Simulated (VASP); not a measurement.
Data:

```
Mg
1.0
    3.17202     0.00000     0.00000
   -1.58601     2.74705     0.00000
    0.00000     0.00000     5.14120
Mg
2
Cartesian
  0.01409   1.84430   1.27815
  1.57192   0.90275   3.86305
```

Calculation: LDA (Ceperley-Alder, Perdew-Zunger), VASP's LDA PAW potentials (set 64) (plane waves; VASP). Numerical set-up: 210 eV cut-off, 4×4×4 Γ-centred mesh shifted by (0.5, 0.5, 0.5), first-order Methfessel-Paxton smearing of 0.10 eV, potentials Mg.

At this cut-off the stress carries a Pulay error, which pulls relaxed volumes low. Energy and stress use the plane-wave basis of the starting cell.

### Question
The ions, cell shape and volume are relaxed. Which structure does the run end with?

### Answer

```
Mg
1.0
    3.13999     0.00060     0.00013
   -1.56948     2.71835    -0.00001
    0.00020     0.00010     4.98745
Mg
2
Cartesian
  0.00123   1.81288   1.24725
  1.56947   0.90616   3.74033
```
Space group P6_3/mmc (194), at a tolerance of 0.03 Å.

### Question
How do energy and volume change from the first to the last step?

### Answer
The energy (σ→0) changes by -8.9 meV/atom and the volume by -5.0 %, in 10 ionic steps.

The structure comes from a computed database's Mg entry; how it stands against other phases isn't given here. In the starting cell atoms are displaced from their ideal sites. This run relaxes it. Symmetry was kept, so distortions that lower it aren't found. The k-mesh is coarse (spacing up to 0.58 per Å, 2π included), so the numbers may not be converged in it. The run is one of a series of settings (EDIFFG = -0.01, ENCUT = 210, GGA removed, IBRION = 2, ISIF = 3, NSW = 50, KPOINTS 4×4×4 Γ-centred mesh shifted by (0.5, 0.5, 0.5), POTCAR Mg (LDA.64 set) against the base run), some of them coarse on purpose.
